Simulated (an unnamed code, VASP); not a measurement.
**Cross-check of OsRh between VASP and the unnamed code**

Wanted: the spread between two codes on one cell, functional and k mesh. The cell is taken from a series of runs on this material, whose earlier steps may have relaxed, scaled, displaced or heated it; both programs get it as it stands.

Calculated with the unnamed code; plane waves, with VASP 6.6.1 beside it; PBE.

**1. Starting point**

It takes space group Pm-3m (No. 221, cubic). The conventional cell has a = 2.910 Å, b = 2.910 Å, c = 2.910 Å, α = 90.00°, β = 90.00°, γ = 90.00°. Nearest to Os lie 8 Rh at 2.52 Å. Nearest to Rh lie 8 Os at 2.52 Å. Farther neighbours are not listed.

**2. VASP: relaxation of cell and atoms, PBE**

The relaxed volume is the usual yardstick between codes: in a stiff, nearly cubic crystal its relative difference is about their pressure difference at one cell divided by the bulk modulus.

Lines of VASP's logs that name or quote its potential files are left out.

Input file INCAR:

```
PREC = Accurate
ENCUT = 600
EDIFF = 1E-6
ISMEAR = -1
SIGMA = 0.05
LREAL = False
LASPH = True
NELM = 80
ALGO = Normal
ISIF = 3
LWAVE = False
LCHARG = False
GGA = PE
IBRION = 2
NSW = 90
EDIFFG = -0.015
```

Input file POSCAR:

```
OsRh
1.0
    2.9100000000      0.0000000000      0.0000000000
    0.0000000000      2.9100000000      0.0000000000
    0.0000000000      0.0000000000      2.9100000000
Os Rh
1 1
Direct
    0.0000000000      0.0000000000      0.0000000000
    0.5000000000      0.5000000000      0.5000000000
```

Input file KPOINTS:

```
Automatic mesh
0
Gamma
  9 9 9
```

Potentials, in the order of the species: Os and Rh_pv (PBE family, release 64).

On the command line:

```
$ mpirun -np 1 vasp_std > vasp.out
```

Numbers of over 12 decimals in the logs are rounded to 6 here.

What it wrote:

```text
[banner, memory and clock lines left out]
POSCAR found type information on POSCAR OsRh
 POSCAR found :  2 types and       2 ions
 LDA part: xc-table for (Slater+PW92), standard interpolation
 POSCAR, INCAR and KPOINTS ok, starting setup
 FFT: planning ... GRIDC
 FFT: planning ... GRID_SOFT
 FFT: planning ... GRID
 WAVECAR not read
 entering main loop
N       E                     dE             d eps       ncg     rms          rms(c)
DAV:   1     0.226036882752E+03    0.22604E+03   -0.15097E+04  1098   0.181E+03
DAV:   2    -0.119277889337E+02   -0.23796E+03   -0.23346E+03  1176   0.522E+02
DAV:   3    -0.171830453840E+02   -0.52553E+01   -0.51320E+01  1169   0.791E+01
DAV:   4    -0.172391507871E+02   -0.56105E-01   -0.56045E-01  1211   0.798E+00
DAV:   5    -0.172399427533E+02   -0.79197E-03   -0.79194E-03  1197   0.844E-01    0.274E+01
DAV:   6    -0.164820844456E+02    0.75786E+00   -0.12496E+00  1148   0.108E+01    0.133E+01
DAV:   7    -0.163443720994E+02    0.13771E+00   -0.73641E-01  1085   0.965E+00    0.295E+00
DAV:   8    -0.163052523575E+02    0.39120E-01   -0.15143E-01  1301   0.525E+00    0.134E+00
DAV:   9    -0.163000993542E+02    0.51530E-02   -0.15388E-02  1071   0.165E+00    0.166E-01
DAV:  10    -0.163001026123E+02   -0.32581E-05   -0.36383E-04  1409   0.219E-01    0.594E-02
DAV:  11    -0.163000571344E+02    0.45478E-04   -0.34707E-05  1078   0.894E-02    0.160E-02
DAV:  12    -0.163000559146E+02    0.12198E-05   -0.31553E-06   842   0.221E-02    0.207E-03
DAV:  13    -0.163000559046E+02    0.99872E-08   -0.50998E-07   539   0.811E-03
   1 F= -.16300056E+02 E0= -.16287852E+02  d E =-.163001E+02
[...]
2 F= -.12233299E+02 E0= -.12197195E+02  d E =0.406676E+01
[...]
3 F= -.17128244E+02 E0= -.17111580E+02  d E =-.828188E+00
[...]
4 F= -.17183981E+02 E0= -.17168164E+02  d E =-.883925E+00
       N       E                     dE             d eps       ncg     rms          rms(c)
DAV:   1    -0.172579511627E+02   -0.73970E-01   -0.10859E+00  1050   0.136E+01    0.217E+00
DAV:   2    -0.173045110689E+02   -0.46560E-01   -0.12332E+00  1244   0.122E+01    0.273E+00
DAV:   3    -0.171885561241E+02    0.11595E+00   -0.43887E-01  1296   0.733E+00    0.317E-01
DAV:   4    -0.171878609379E+02    0.69519E-03   -0.14967E-02  1064   0.106E+00    0.116E-01
DAV:   5    -0.171878815725E+02   -0.20635E-04   -0.37315E-04  1120   0.185E-01    0.662E-02
DAV:   6    -0.171879370334E+02   -0.55461E-04   -0.16070E-04  1092   0.124E-01    0.104E-02
DAV:   7    -0.171879332064E+02    0.38269E-05   -0.10959E-05  1218   0.328E-02    0.437E-03
DAV:   8    -0.171879323639E+02    0.84257E-06   -0.39651E-07   546   0.792E-03
   5 F= -.17187932E+02 E0= -.17172399E+02  d E =-.887876E+00
[... lines that VASP prints between these steps are left out, but for these:]
 ZBRENT: interpolating
 ZBRENT: interpolating
 reached required accuracy - stopping structural energy minimisation
```

From OUTCAR (step 2):

```text
 ion  position               nearest neighbor table
   1  0.000  0.000  0.000-   2 2.52   2 2.52   2 2.52   2 2.52   2 2.52   2 2.52   2 2.52   2 2.52

   2  0.500  0.500  0.500-   1 2.52   1 2.52   1 2.52   1 2.52   1 2.52   1 2.52   1 2.52   1 2.52

----------------------------------------------------------------------------------------

  volume of cell :      24.6422

  direct lattice vectors                    reciprocal lattice vectors
     2.910000000  0.000000000  0.000000000     0.343642612  0.000000000  0.000000000
     0.000000000  2.910000000  0.000000000     0.000000000  0.343642612  0.000000000
     0.000000000  0.000000000  2.910000000     0.000000000  0.000000000  0.343642612

 Following reciprocal coordinates:
            Coordinates               Weight
  0.000000  0.000000  0.000000      1.000000
  0.111111  0.000000  0.000000      6.000000
  0.222222  0.000000  0.000000      6.000000
  0.333333  0.000000  0.000000      6.000000
  0.444444  0.000000  0.000000      6.000000
  0.111111  0.111111  0.000000     12.000000
  0.222222  0.111111  0.000000     24.000000
  0.333333  0.111111  0.000000     24.000000
  0.444444  0.111111  0.000000     24.000000
  0.222222  0.222222  0.000000     12.000000
  0.333333  0.222222  0.000000     24.000000
  0.444444  0.222222  0.000000     24.000000
  0.333333  0.333333  0.000000     12.000000
  0.444444  0.333333  0.000000     24.000000
  0.444444  0.444444  0.000000     12.000000
  0.111111  0.111111  0.111111      8.000000
  0.222222  0.111111  0.111111     24.000000
  0.333333  0.111111  0.111111     24.000000
  0.444444  0.111111  0.111111     24.000000
  0.222222  0.222222  0.111111     24.000000
  0.333333  0.222222  0.111111     48.000000
  0.444444  0.222222  0.111111     48.000000
  0.333333  0.333333  0.111111     24.000000
  0.444444  0.333333  0.111111     48.000000
 [... further k-points ...]
   k-points           NKPTS =     35   k-points in BZ     NKDIM =     35   number of bands    NBANDS=     15
[...]
15      14.6174      0.00000

 k-point    12 :       0.4444    0.2222    0.0000
  band No.  band energies     occupation
      1     -36.7354      2.00000
      2     -36.6756      2.00000
      3     -36.6353      2.00000
      4       3.7772      2.00000
      5       4.4972      2.00000
      6       6.0273      2.00000
      7       6.4110      2.00000
      8       6.4659      2.00000
      9       6.9274      2.00000
     10       8.5882      2.00000
     11       8.8581      2.00000
     12      10.3477      0.00014
     13      10.7115      0.00000
     14      11.1888      0.00000
     15      12.4772      0.00000

 k-point    13 :       0.3333    0.3333    0.0000
  band No.  band energies     occupation
      1     -36.7118      2.00000
      2     -36.7059      2.00000
      3     -36.6339      2.00000
      4       3.3984      2.00000
      5       4.2527      2.00000
      6       5.5660      2.00000
      7       6.2646      2.00000
      8       6.7761      2.00000
      9       7.7111      2.00000
     10       8.5942      2.00000
     11       9.3893      1.99986
     12       9.9158      0.56079
     13      10.4952      0.00001
     14      12.0571      0.00000
     15      14.4180      0.00000

 k-point    14 :       0.4444    0.3333    0.0000
  band No.  band energies     occupation
      1     -36.7291      2.00000
      2     -36.7054      2.00000
      3     -36.6323      2.00000
      4       3.4640      2.00000
      5       3.9727      2.00000
      6       5.4838      2.00000
      7       5.7185      2.00000
      8       7.6452      2.00000
      9       8.2033      2.00000
     10       9.0173      2.00000
     11       9.4456      1.99958
     12      10.5867      0.00000
     13      11.3066      0.00000
     14      11.8994      0.00000
     15      12.6275      0.00000

 [... further k-points ...]

------------------------ aborting loop because EDIFF is reached ----------------------------------------

  FORCE on cell =-STRESS in cart. coord.  units (eV):
  Direction    XX          YY          ZZ          XY          YZ          ZX
  --------------------------------------------------------------------------------------
  augment   123.57896   123.57896   123.57896     0.00000     0.00000     0.00000
  -------------------------------------------------------------------------------------
  Total        0.0172992      0.0172992      0.0172992      0.0000000      0.0000000     -0.0000000
  in kB        0.9528191      0.9528191      0.9528191      0.0000000      0.0000000     -0.0000000
  external PRESSURE =       0.9528191 kB  Pullay stress =       0.0000000 kB

 VOLUME and BASIS-vectors are now :
 -----------------------------------------------------------------------------
  energy-cutoff  :      600.00
  volume of cell :       29.09
      direct lattice vectors                 reciprocal lattice vectors
     3.075450338  0.000000000  0.000000000     0.325155633  0.000000000 -0.000000000
    -0.000000000  3.075450338  0.000000000    -0.000000000  0.325155633 -0.000000000
     0.000000000  0.000000000  3.075450338    -0.000000000 -0.000000000  0.325155633

 POSITION                                       TOTAL-FORCE (eV/Angst)
 -----------------------------------------------------------------------------------
      0.00000      0.00000      0.00000        -0.000000     -0.000000      0.000000
      1.53773      1.53773      1.53773         0.000000      0.000000      0.000000
 -----------------------------------------------------------------------------------
    total drift:                                0.000000     -0.000000     -0.000000

  FREE ENERGIE OF THE ION-ELECTRON SYSTEM (eV)
  ---------------------------------------------------
  free  energy   TOTEN  =       -17.1879323639 eV

  energy  without entropy=      -17.1568665578  energy(sigma->0) =      -17.17239946

 reached required accuracy - stopping structural energy minimisation

[... 10 further parts left out ...]
```

CONTCAR:

```
OsRh
   1.00000000000000
     3.0754503377122990    0.0000000000000000    0.0000000000000000
    -0.0000000000000000    3.0754503377122990    0.0000000000000000
     0.0000000000000000    0.0000000000000000    3.0754503377122990
  Os              Rh
     1     1
Direct
     0.0000000000000000    0.0000000000000000    0.0000000000000000
     0.5000000000000000    0.5000000000000000    0.5000000000000000
```

**3. The unnamed code: relaxation of cell and atoms, PBE**

The unnamed code runs on its PAW soft_1 files.

The same cell, functional, mesh and smearing now go to the unnamed code, which takes its cutoff from its data sets.

Input file input.yaml:

```yaml
crystal:
  lattice:
    - [2.91, 0.0, 0.0]
    - [0.0, 2.91, 0.0]
    - [0.0, 0.0, 2.91]
  atoms:
    - { symbol: Os, position: [0.0, 0.0, 0.0] }
    - { symbol: Rh, position: [0.5, 0.5, 0.5] }
kpoints:
  mp_grid: { grid: [9, 9, 9] }
scf:
  occupations: { method: fermi_dirac, width: 0.05 }
hamiltonian:
  xc: pbe
  pseudopotentials: { kind: paw, paw: { folder: soft_1 } }
relax:
  f_tol: 0.015
  max_steps: 70
  cell: {}
output:
  forces: true
  stress: true
```

On the command line:

```
$ dft run input.yaml --threads 4 --pin off --max-ram 8192MiB --backend cpu --events-out ev --progress --plain --runs-dir out
```

What it wrote:

```text
Engine: dft, aarch64-unknown-linux-gnu
Pseudopotentials: kind: paw
Pseudopotential: Os, paw, valence charge 16, recommended cutoff 420 eV (normal), soft_1/Os.paw
Pseudopotential: Rh, paw, valence charge 17, recommended cutoff 420 eV (normal), soft_1/Rh.paw
Functional definition: PBE
  parameter kappa = 0.804
  parameter beta = 0.066725
  exchange = pbe_x(kappa = kappa, mu = beta*pi^2/3)
  correlation = pbe_c(beta = beta)
Crystal: 2 atoms, lattice volume = 24.642 Å³
Basis set: ecut = 420 eV, 461 PW (Γ), exchange–correlation on 40×40×40 points (8 copies of the dense FFT grid, shifted against one another)
Bands: 21, of which v1, the nominal top of the filled ones, is band 17 counted from 1 (16 counted from 0)
Symmetry: 48 space group operations
Space group: Pm-3m (ITA 221), of the structure as read, at distance tolerance 2.9e-5 Å
k-points: 35 of 729
Non-local potential: Os, projectors of the file, l = 0: 3, l = 1: 2, l = 2: 2, l = 3: 1
Non-local potential: Rh, projectors of the file, l = 0: 3, l = 1: 2, l = 2: 2, l = 3: 1
PAW form: soft (Blöchl's): semilocal exchange-correlation on the pseudo side does not see the compensation charge
PAW one-centre angular grid: Os, 590 points (default); XC on 64 Gauss nodes
PAW one-centre angular grid: Rh, 590 points (default); XC on 64 Gauss nodes
Initial density: superposition of atomic densities (chi_scale 0.1, normalization cell, long waves kept (reshape's long-wave potential 0.00 eV rms))
Initial wavefunctions: pseudopotential atomic-orbital guess
Functional: x = pbe(κ = 0.804, μ = 0.219515), c = pbe(β = 0.066725)
SCF iter   1: F=—  HF=-17787.807153 eV  |F-HF|=—  |Δ(HF+E_count)|=         —  Δρ=1.52e-1  dr2=8.13e0  ethr=3.10e-3  ⟨swp⟩=5.3  Hψ=2989  notcnv=0
preconditioner: auto → none  [metal: Δε(μ)=0.034 eV  Ē_g=8.874 eV  σ=0.050 eV  W_gap=0.17  n_scr=6 (ndim 8)  ℏωp=30.8 eV  f_vac=0.000  D(μ)=3.29/eV (n_scr^D=56)  sad-step TF]
SCF iter   2: F=—  HF=-17787.141434 eV  |F-HF|=—  |Δ(HF+E_count)|=   6.66e-1  Δρ=9.88e-2  dr2=3.67e0  ethr=3.10e-3  ⟨swp⟩=2.1  Hψ=1155  notcnv=0  defer=1
SCF iter   3: F=—  HF=-17786.679042 eV  |F-HF|=—  |Δ(HF+E_count)|=   4.62e-1  Δρ=1.63e-2  dr2=1.03e-1  ethr=3.10e-3  ⟨swp⟩=2.1  Hψ=1102  notcnv=0  defer=1
SCF iter   4: F=—  HF=-17786.664405 eV  |F-HF|=—  |Δ(HF+E_count)|=   1.46e-2  Δρ=2.70e-3  dr2=1.71e-3  ethr=3.11e-4  ⟨swp⟩=2.0  Hψ=1149  notcnv=0  defer=2
SCF iter   5: F=—  HF=-17786.664234 eV  |F-HF|=—  |Δ(HF+E_count)|=   1.72e-4  Δρ=5.73e-4  dr2=1.11e-4  ethr=5.17e-6  ⟨swp⟩=2.1  Hψ=983  notcnv=0  defer=2
SCF iter   6: F=—  HF=-17786.664211 eV  |F-HF|=—  |Δ(HF+E_count)|=   2.32e-5  Δρ=1.22e-4  dr2=4.86e-6  ethr=3.36e-7  ⟨swp⟩=2.5  Hψ=1083  notcnv=0  defer=2
SCF iter   7: F=—  HF=-17786.664185 eV  |F-HF|=—  |Δ(HF+E_count)|=   2.53e-5  Δρ=1.55e-5  dr2=6.23e-8  ethr=3.03e-10  ⟨swp⟩=3.5  Hψ=2762  notcnv=0
SCF iter   8: F=-17786.664185 eV  HF=-17786.664185 eV  |F-HF|=4.37e-11  |Δ(HF+E_count)|=   8.41e-9  Δρ=5.32e-7  dr2=4.78e-11  ethr=1.89e-10  ⟨swp⟩=2.5  Hψ=2223  notcnv=0
SCF 1 converged in 8 iterations: F = -17786.664185 eV  dr2 = 4.78e-11
  greatest PAW one-centre occupation: 1.000 electrons in one spin orbital (limit 2), on the Rh atom at site 1 (counted from 0), in its partial waves of l = 0
relax step   1: F+E_penalty+E_count = -17786.66418529 eV  Δ(F+E_penalty+E_count) = +0.000e0 eV  max|allowed force component| = 6.377e-29 eV/Å  Δτ_max = 0.0000 Å  P = +73.660 GPa  Ω = 24.642 Å³  (8 SCF iters, dr2 threshold 1.00e-7 eV, accepted)
[...]
relax step   3: F+E_penalty+E_count = -17787.53044590 eV  Δ(F+E_penalty+E_count) = -1.348e-2 eV  max|allowed force component| = 5.193e-30 eV/Å  Δτ_max = 0.0000 Å  P = +1.878 GPa  Ω = 28.917 Å³  energy of the carried Pulay correction = -5.380e-3 eV  (6 SCF iters, dr2 threshold 2.00e-7 eV, accepted)
[...]
relax step   4: F+E_penalty+E_count = -17787.53129561 eV  Δ(F+E_penalty+E_count) = -8.497e-4 eV  max|allowed force component| = 9.664e-30 eV/Å  Δτ_max = 0.0000 Å  P = +0.080 GPa  Ω = 29.089 Å³  energy of the carried Pulay correction = -5.580e-3 eV  (6 SCF iters, dr2 threshold 2.00e-7 eV, accepted)
[...]
relax step   5: F+E_penalty+E_count = -17787.53128867 eV  Δ(F+E_penalty+E_count) = +6.942e-6 eV  max|allowed force component| = 1.788e-29 eV/Å  Δτ_max = 0.0000 Å  P = +0.001 GPa  Ω = 29.097 Å³  energy of the carried Pulay correction = -5.588e-3 eV  (6 SCF iters, dr2 threshold 1.60e-8 eV, accepted)
[...]
relax step   6: F+E_penalty+E_count = -17787.53586217 eV  Δ(F+E_penalty+E_count) = -4.573e-3 eV  max|allowed force component| = 2.130e-29 eV/Å  Δτ_max = 0.0000 Å  P = -0.014 GPa  Ω = 29.097 Å³  stress off target by 1.39e-2 GPa  SCF on the basis re-selected at this cell (its energy is not comparable with the rows above)  (6 SCF iters)
basis re-selected at this cell: Δ(F+E_penalty+E_count) = -4.573e-3 eV, ΔP = -0.015 GPa vs the last step (what re-selecting the basis moved, of the pressure what is left beyond the Pulay correction that the steps carried, after the strain that the cell walked since its last selection, with what the two solves' SCF thresholds leave and, on support functions, any second-order correction that the steps lacked; it is no measure of the basis error at this ecutwfc). The dense FFT grid was sized anew with the basis: this SCF ran on 24×24×24 points, the steps before it on 20×20×20, so part of this shift can come from that change (see relax.cell in the input reference). [rest of the remark cut]
SCF converged after 6 iterations
Free energy (F): -17787.535862 eV
Harris-Foulkes:  -17787.535862 eV  (|F-HF|=1.09e-11)
Internal energy: -17787.504859 eV  (E = F + TS)
E sigma→0 (E₀):  -17787.520360 eV
Entropy (-TS):   -0.031003 eV (-15.502 meV/atom)
Fermi energy:    22.820382 eV
--- Per-component energies (eV) ---
  E_band       = -184.001989
  E_kinetic    = 1028.086213
  E_local      = -2499.467059  (includes V_loc(G=0)·N_el)
  E_nonlocal   = 495.756074
  E_hartree    = 914.321024
  E_xc         = -434.440475
  E_vxc        = -497.838867  (∫ρ·V_xc dr)
  E_paw        = -12650.860528  (= ΣΔE_a)
  E_vpaw       = -539.181125  (= ΣTr[D̂ρ^β])
  E_aug_tail   = 0.000582  (compensation charges beyond the density's cutoff)
  E_ewald      = -4640.900690
  E_smearing   = -0.031003  (= −TS)
  E_closure    = -0.000000  (closes the sum)
  Σ components = -17787.535862   (vs F -17787.535862, Δ=0.00e0)
--- Forces (eV/Å), atoms counted from 1 ---
  atom   1  Os     0.00000000     0.00000000     0.00000000
  atom   2  Rh     0.00000000     0.00000000    -0.00000000
  max |Σ_I F_I| component: 4.15e-29 eV/Å
--- Stress (GPa, compression-positive) ---
       -0.013933       0.000000       0.000000
        0.000000      -0.013933       0.000000
        0.000000       0.000000      -0.013933
  P = ⅓ Tr σ = -0.0139 GPa (-0.139 kbar)
--- Relaxed structure (5 steps of the walk, 5 accepted, 1 SCFs on fresh bases) ---
  F+E_penalty+E_count = -17787.53586217 eV   max|allowed force component| = 2.130e-29 eV/Å   (the final SCF, on the basis selected at the relaxed cell)
  cell:  # Å, volume = 29.0972 Å³
    - [3.075745, 0, 0]
    - [0, 3.075745, 0.0]
    - [0, 0.0, 3.075745]
  atoms:
    - { symbol: Os, position: [0, 0, 0] }
    - { symbol: Rh, position: [0.500000, 0.500000, 0.500000] }
```

Run time: 5.1 s. Hardware: 4 threads of Arm Neoverse V1, shared host; peak memory 0.39 GiB.

Reading the cycles: dr2 is the Hartree energy of the density residual (eV), the measure of convergence; HF is the Harris–Foulkes estimate of the energy, which meets the free energy F at convergence.

**4. Comparison**

Known differences besides the potentials themselves: the data sets hold 33 valence electrons in the unnamed code (on its PAW soft_1 files) and 23 in VASP; the cutoff is 420 eV in the unnamed code and 600 eV in VASP; the unnamed code adds a Pulay correction to the stress that steers its cell, VASP none. Total energies have different zeros and are not compared.

Both answers:

| quantity | unnamed code | VASP | difference |
| --- | --- | --- | --- |
| volume (Å³) | 29.10 | 29.09 | +0.03 % |
| edge a after relaxation, in the typed setting (Å) | 3.076 | 3.075 | +0.01 % |

**5. Summary of results**

```yaml
difference_in_volume_relaxation_of_cell_and_atoms_pbe: 0.029 %
```

**Reading.** The difference in volume is 0.029 % (relaxation of cell and atoms, PBE), within the 1.2 % picked in this series as the mark of a large difference, as far as the stopping tolerances let one tell. The data sets hold unlike numbers of valence electrons (33 in the unnamed code and 23 in VASP), so part of the differences may come from the potentials. Such differences can come from data sets, numerical settings and the points named under the comparisons, not from the functional's error against experiment.

[Lines on the potential files, build, host, timing and source positions are cut from VASP's logs without a mark.]

[Logs are printed without paths, hosts, clocks, repeated set-up lines and the standing remarks that a program may print on its own settings, such as how far it seeks lower states.]

[Hosts, paths, dates, database ids (printed as entryN), source tags and the programs' standing remarks are cut or masked in the printed files.]

[VASP runs that did not converge can be left out without a line of their own.]
